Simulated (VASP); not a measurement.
# CsZn4P3 (P1) in VASP: single point with revPBE

Aim: the single point of CsZn4P3 with revPBE.

Everything below comes from runs of VASP 6.6.1. Logs are shortened: lines on timing, memory, paths and dates and some standing lists are left out, and cuts for length are marked.

### 1 The cell of the first run

The typed cell holds 8 atoms: a = 3.987 Å, b = 4.018 Å, c = 10.237 Å, α = 91.16°, β = 89.46°, γ = 90.93°.

### 2 Single point, revPBE

INCAR reads:

```
SYSTEM = CsZn4P3
PREC = Accurate
ENCUT = 500
EDIFF = 1E-6
ISMEAR = -1
SIGMA = 0.056
LREAL = .False.
LASPH = .True.
NELM = 120
ALGO = Normal
ISIF = 2
LWAVE = .False.
LCHARG = .False.
GGA = RE
NBANDS = 46
GGA_COMPAT = .False.
```

KPOINTS reads:

```
Automatic mesh
0
Gamma
  5 5 2
  0 0 0.5
```

POSCAR reads:

```
CsZn4P3
1.0
    3.9870640000     -0.0325240000      0.0187600000
   -0.0325240000      4.0176290000     -0.0405850000
    0.0474480000     -0.1026490000     10.2363810000
Cs P Zn
1 3 4
Direct
    0.0094790000      0.9853570000      0.5053300000
    0.4631010000      0.5017740000      0.2795960000
    0.5085710000      0.4754680000      0.7179970000
    0.0136750000      0.0087620000      0.9995170000
    0.0016110000      0.5159950000      0.1514560000
    0.5109820000      0.0157880000      0.1560420000
    0.0136910000      0.5020680000      0.8504140000
    0.4963670000      0.0281730000      0.8380060000
```

Potentials or basis: VASP PAW PBE potentials, release 64 (Cs_sv, P, Zn).

The run is started by

```console
$ cat potpaw_PBE.64/Cs_sv/POTCAR potpaw_PBE.64/P/POTCAR potpaw_PBE.64/Zn/POTCAR > POTCAR
$ mpirun -np 1 vasp_std > vasp.out
```

OUTCAR:

```text
SYSTEM = CsZn4P3
   PREC = Accurate
   ENCUT = 500
   EDIFF = 1E-6
   ISMEAR = -1
   LREAL = .False.
   LASPH = .True.
   NELM = 120
   ISIF = 2
   GGA = RE

 ion  position               nearest neighbor table
   1  0.009  0.985  0.505-
   2  0.463  0.502  0.280-   5 2.27   6 2.31   6 2.45   5 2.51
   3  0.509  0.475  0.718-   8 2.20   7 2.39   7 2.44   8 2.52
   4  0.014  0.009  1.000-   7 2.52   7 2.53   8 2.53   5 2.54   5 2.54   6 2.55   6 2.56   8 2.66

   5  0.002  0.516  0.151-   2 2.27   2 2.51   4 2.54   4 2.54   6 2.78   6 2.83   6 2.83   6 2.88

   6  0.511  0.016  0.156-   2 2.31   2 2.45   4 2.55   4 2.56   5 2.78   5 2.83   5 2.83   5 2.88

   7  0.014  0.502  0.850-   3 2.39   3 2.44   4 2.52   4 2.53   8 2.73   8 2.79   8 2.84   8 2.98

   8  0.496  0.028  0.838-   3 2.20   3 2.52   4 2.53   4 2.66   7 2.73   7 2.79   7 2.84   7 2.98

  LATTYP: Found a triclinic cell.
 ALAT       =     4.0179656214
 B/A-ratio  =     3.2071527041
 C/A-ratio  =     0.9923531364
 COS(alpha) =     0.0026792411
 COS(beta)  =     0.0162981454
 COS(gamma) =     0.6075873784

  Lattice vectors:

 A1 = (   0.0325240000,  -4.0176290000,   0.0405850000)
 A2 = (   0.0176000000,  -7.9326090000, -10.1552110000)
 A3 = (   3.9870640000,  -0.0325240000,   0.0187600000)

Analysis of symmetry for initial positions (statically):
=====================================================================
 Subroutine PRICEL returns:
 Original cell was already a primitive cell.

 Routine SETGRP: Setting up the symmetry group for a
 triclinic supercell.

 Subroutine GETGRP returns: Found  1 space group operations
 (whereof  1 operations were pure point group operations)
 out of a pool of  2 trial point group operations.

The static configuration has the point symmetry C_1 .

Analysis of symmetry for dynamics (positions and initial velocities):
=====================================================================
 Subroutine PRICEL returns:
 Original cell was already a primitive cell.

 Routine SETGRP: Setting up the symmetry group for a
 triclinic supercell.

 Subroutine GETGRP returns: Found  1 space group operations
 (whereof  1 operations were pure point group operations)
 out of a pool of  2 trial point group operations.

The dynamic configuration has the point symmetry C_1 .

 Subroutine INISYM returns: Found  1 space group operations
 (whereof  1 operations are pure point group operations),
 and found     1 'primitive' translations

----------------------------------------------------------------------------------------

                                     Primitive cell

  volume of cell :     163.9410

  direct lattice vectors                    reciprocal lattice vectors
     3.987064000 -0.032524000  0.018760000     0.250832969  0.002019033 -0.001142422
    -0.032524000  4.017629000 -0.040585000     0.002019033  0.248944490  0.002487022
     0.047448000 -0.102649000 10.236381000    -0.000451691  0.000983310  0.097702730

  length of vectors
     3.987240786  4.017965621 10.237005622     0.250843696  0.248965100  0.097708722

  position of ions in fractional coordinates (direct lattice)
     0.009479000  0.985357000  0.505330000
     0.463101000  0.501774000  0.279596000
     0.508571000  0.475468000  0.717997000
     0.013675000  0.008762000  0.999517000
     0.001611000  0.515995000  0.151456000
     0.510982000  0.015788000  0.156042000
     0.013691000  0.502068000  0.850414000
     0.496367000  0.028173000  0.838006000

  ion indices of the primitive-cell ions
   primitive index   ion index
                 1           1
                 2           2
                 3           3
                 4           4
                 5           5
                 6           6
                 7           7
                 8           8

----------------------------------------------------------------------------------------

 KPOINTS: Automatic mesh

Automatic generation of k-mesh.
 Grid dimensions read from file:
 generate k-points for:    5    5    2

 Generating k-lattice:

  Cartesian coordinates                     Fractional coordinates (reciprocal lattice)
     0.050166594  0.000403807 -0.000228484     0.200000000 -0.000000000  0.000000000
     0.000403807  0.049788898  0.000497404    -0.000000000  0.200000000  0.000000000
    -0.000225846  0.000491655  0.048851365     0.000000000  0.000000000  0.500000000

  Length of vectors
     0.050168739  0.049793020  0.048854361

  Shift w.r.t. Gamma in fractional coordinates (k-lattice)
     0.000000000  0.000000000  0.500000000

 Subroutine IBZKPT returns following result:
 ===========================================

 Found     25 irreducible k-points:

 Following reciprocal coordinates:
            Coordinates               Weight
  0.000000  0.000000  0.250000      2.000000
  0.200000  0.000000  0.250000      2.000000
  0.400000  0.000000  0.250000      2.000000
 -0.400000  0.000000  0.250000      2.000000
 -0.200000  0.000000  0.250000      2.000000
  0.000000  0.200000  0.250000      2.000000
[... 16 lines left out ...]
  0.400000 -0.200000  0.250000      2.000000
 -0.400000 -0.200000  0.250000      2.000000
   k-points           NKPTS =     25   k-points in BZ     NKDIM =     25   number of bands    NBANDS=     46
   number of dos      NEDOS =    301   number of ions     NIONS =      8
   total plane-waves  NPLWV =  72000
   dimension x,y,z NGX =    30 NGY =   30 NGZ =   80
   dimension x,y,z NGXF=    60 NGYF=   60 NGZF=  160
   ions per type =               1   3   4
   NGX,Y,Z   is equivalent  to a cutoff of  12.51, 12.41, 12.99 a.u.
   NGXF,Y,Z  is equivalent  to a cutoff of  25.02, 24.83, 25.98 a.u.
 SYSTEM =  CsZn4P3
   PREC   = accura    normal or accurate (medium, high low for compatibility)
   ISTART =      0    job   : 0-new  1-cont  2-samecut
   ICHARG =      2    charge: 1-file 2-atom 10-const
   ISPIN  =      1    spin polarized calculation?
   LNONCOLLINEAR =      F non collinear calculations
   LSORBIT =      F    spin-orbit coupling
   LASPH  =      T    aspherical Exc in radial PAW
   ENCUT  =  500.0 eV  36.75 Ry    6.06 a.u.   7.27  7.33 18.66*2*pi/ulx,y,z
   NELM   =    120;   NELMIN=  2; NELMDL= -5     # of ELM steps
   EDIFF  = 0.1E-05   stopping-criterion for ELM
   LREAL  =      F    real-space projection
   EDIFFG = 0.1E-04   stopping-criterion for IOM
   NSW    =      0    number of steps for IOM
   IBRION =     -1    ionic relax: 0-MD 1-quasi-New 2-CG
   NFREE  =      0    steps in history (QN), initial steepest desc. (CG)
   ISIF   =      2    stress and relaxation
   ISYM   =      2    0-nonsym 1-usesym 2-fastsym
   POTIM  = 0.5000    time-step for ionic-motion
   TEBEG  =    0.0;   TEEND  =   0.0 temperature during run
   PSTRESS=    0.0 pullay stress
   NELECT =      72.0000    total number of electrons
   NUPDOWN=      -1.0000    fix difference up-down
   EMIN   =  10.00;   EMAX   =-10.00  energy-range for DOS
   EFERMI =   0.00;   METHOD = LEGACY
   ISMEAR =    -1;   SIGMA  =   0.06  broadening in eV -4-tet -1-fermi 0-gaus
   EFERMI_NEDOS =   21; number of points for ismear=-14 and -15
   IALGO  =     38    algorithm
   IMIX   =      4    mixing-type and parameters
     AMIX     =   0.40;   BMIX     =  1.00
     AMIX_MAG =   1.60;   BMIX_MAG =  1.00
  volume/ion in A,a.u.               =      20.49       138.29
  Fermi-wavevector in a.u.,A,eV,Ry     =   1.244390  2.351556 21.068703  1.548506
  Thomas-Fermi vector in A             =   2.378659
   LORBIT       =      0    0 simple, 1 ext, 2 COOP (PROOUT), +10 PAW based schemes
   GGA     = RE    functional components
   LHFCALC =     F    Hartree Fock is set to
   AEXX    =    0.0000 exact exchange contribution
   IVDW    =     0    specifies the selected vdW correction
   LEPSILON=     F    determine dielectric tensor
   LRPA    =     F    only Hartree local field effects (RPA)
 non-spin polarized calculation
  energy-cutoff  :      500.00
  volume of cell :      163.94
 maximum number of plane-waves:      4177
 NGX is ok and might be reduce to    30
   NGX = 15   NGY = 15   NGZ = 37

 number of electron      72.0000018 magnetization

 Free energy of the ion-electron system (eV)
  ---------------------------------------------------
  ext. energy  EPLUGINS =         0.00000000
  ---------------------------------------------------
  free energy    TOTEN  =       -21.19258638 eV

  energy without entropy =      -21.19124624  energy(sigma->0) =      -21.19191631

 E-fermi :   3.9868     XC(G=0):  -9.8292

 val. band max:        3.7601010337   @ k =   0.0000   0.0000   0.2500
 cond. band min:       4.1828636654   @ k =   0.0000   0.0000   0.2500
 fundamental gap:      0.4227626317
 Fermi energy:         3.9867557832

 k-point     1 :       0.0000    0.0000    0.2500
  band No.  band energies     occupation
      1     -18.1811      2.00000
      2      -8.5812      2.00000
      3      -7.6367      2.00000
      4      -6.8717      2.00000
      5      -5.0222      2.00000
      6      -4.6100      2.00000
[... 38 lines left out ...]
     45       8.1857      0.00000
     46       8.3554      0.00000

 k-point     2 :       0.2000    0.0000    0.2500
  band No.  band energies     occupation
      1     -18.1452      2.00000
      2      -8.3270      2.00000
      3      -7.4648      2.00000
      4      -6.8474      2.00000
      5      -5.0111      2.00000
      6      -4.9814      2.00000
[... 38 lines left out ...]
     45       8.6188      0.00000
     46       8.7568      0.00000

 k-point     3 :       0.4000    0.0000    0.2500
  band No.  band energies     occupation
      1     -18.0860      2.00000
      2      -7.7335      2.00000
      3      -7.1895      2.00000
      4      -6.9233      2.00000
      5      -5.4091      2.00000
      6      -5.0851      2.00000
[... 38 lines left out ...]
     45       8.9910      0.00000
     46       9.2572      0.00000

 k-point     4 :      -0.4000    0.0000    0.2500
  band No.  band energies     occupation
      1     -18.0860      2.00000
      2      -7.7389      2.00000
      3      -7.1671      2.00000
      4      -6.9399      2.00000
      5      -5.4067      2.00000
      6      -5.0900      2.00000
[... 920 lines left out ...]
     45       8.6977      0.00000
     46       9.0840      0.00000

 k-point    23 :       0.4000   -0.2000    0.2500
  band No.  band energies     occupation
      1     -18.0551      2.00000
      2      -7.5423      2.00000
      3      -7.0088      2.00000
      4      -6.7800      2.00000
      5      -5.3819      2.00000
      6      -5.0181      2.00000
[... 38 lines left out ...]
     45       9.0738      0.00000
     46       9.5009      0.00000

 k-point    24 :      -0.4000   -0.2000    0.2500
  band No.  band energies     occupation
      1     -18.0548      2.00000
      2      -7.5316      2.00000
      3      -6.9972      2.00000
      4      -6.7939      2.00000
      5      -5.3822      2.00000
      6      -5.0268      2.00000
[... 38 lines left out ...]
     45       9.1223      0.00000
     46       9.4797      0.00000

 [... further k-points ...]

------------------------ aborting loop because EDIFF is reached ----------------------------------------

  FORCE on cell =-STRESS in cart. coord.  units (eV):
  Direction    XX          YY          ZZ          XY          YZ          ZX
  --------------------------------------------------------------------------------------
  -------------------------------------------------------------------------------------
  Total        6.5423105      7.2748983      5.5055994      0.2281457     -0.6912540      0.6167957
  in kB       63.9372684     71.0967665     53.8056068      2.2296419     -6.7555477      6.0278754
  external PRESSURE =      62.9465472 kB  Pullay stress =       0.0000000 kB

 VOLUME and BASIS-vectors are now :
 -----------------------------------------------------------------------------
  energy-cutoff  :      500.00
  volume of cell :      163.94
      direct lattice vectors                 reciprocal lattice vectors
     3.987064000 -0.032524000  0.018760000     0.250832969  0.002019033 -0.001142422
    -0.032524000  4.017629000 -0.040585000     0.002019033  0.248944490  0.002487022
     0.047448000 -0.102649000 10.236381000    -0.000451691  0.000983310  0.097702730

 POSITION                                       TOTAL-FORCE (eV/Angst)
 -----------------------------------------------------------------------------------
      0.02972      3.90662      5.13294        -0.100319     -0.010306     -0.142882
      1.84336      1.97218      2.85037         0.938334      0.420457      0.480957
      2.04631      1.82001      7.33993         0.127380      1.435446     -0.621072
      0.10166     -0.06784     10.23134        -0.064588     -0.081356     -0.062510
     -0.00317      2.05748      1.52945        -0.787100      0.048653     -0.139868
      2.04421      0.03079      1.60625        -0.011693     -0.483581     -0.190879
      0.07861      1.92938      8.68504        -0.323744      0.251037     -0.067057
      2.01789      0.01102      8.58632         0.221730     -1.580351      0.743311
 -----------------------------------------------------------------------------------
    total drift:                                0.002173      0.001460      0.001398

  FREE ENERGIE OF THE ION-ELECTRON SYSTEM (eV)
  ---------------------------------------------------
  free  energy   TOTEN  =       -21.1925863811 eV

  energy  without entropy=      -21.1912462393  energy(sigma->0) =      -21.19191631
```

It took 2.6 min on 1 thread of AMD EPYC 7R13 (Zen 3), shared host; peak memory 0.31 GiB.

Results:

- Free energy: -21.1926 eV
- Pressure: 6.3 GPa
- Largest force: 1.760 eV/Å
- Band gap on the k mesh: 0.42 eV

Forces on the atoms (eV/Å):
```
Cs  -0.100 -0.010 -0.143
P    0.938  0.420  0.481
P    0.127  1.435 -0.621
P   -0.065 -0.081 -0.063
Zn  -0.787  0.049 -0.140
Zn  -0.012 -0.484 -0.191
Zn  -0.324  0.251 -0.067
Zn   0.222 -1.580  0.743
```

Levels at points of the mesh, in eV from the valence-band top:
| k point | band 32 | band 33 | band 34 | band 35 | band 36 | band 37 | band 38 | band 39 | band 40 | band 41 |
| --- | --- | --- | --- | --- | --- | --- | --- | --- | --- | --- |
| (0.00, 0.00, 0.25) | -1.67 | -1.53 | -0.48 | -0.16 | 0.00 | 0.42 | 1.56 | 1.67 | 2.35 | 2.81 |

Caveat: the cell stands under pressure; the PAW data sets were made with another functional, which shifts forces and pressure a little; spin-orbit coupling is left out, which moves the levels of the heavy elements; a shifted mesh leaves out Γ, where band edges can lie. A k mesh can miss the band edges.
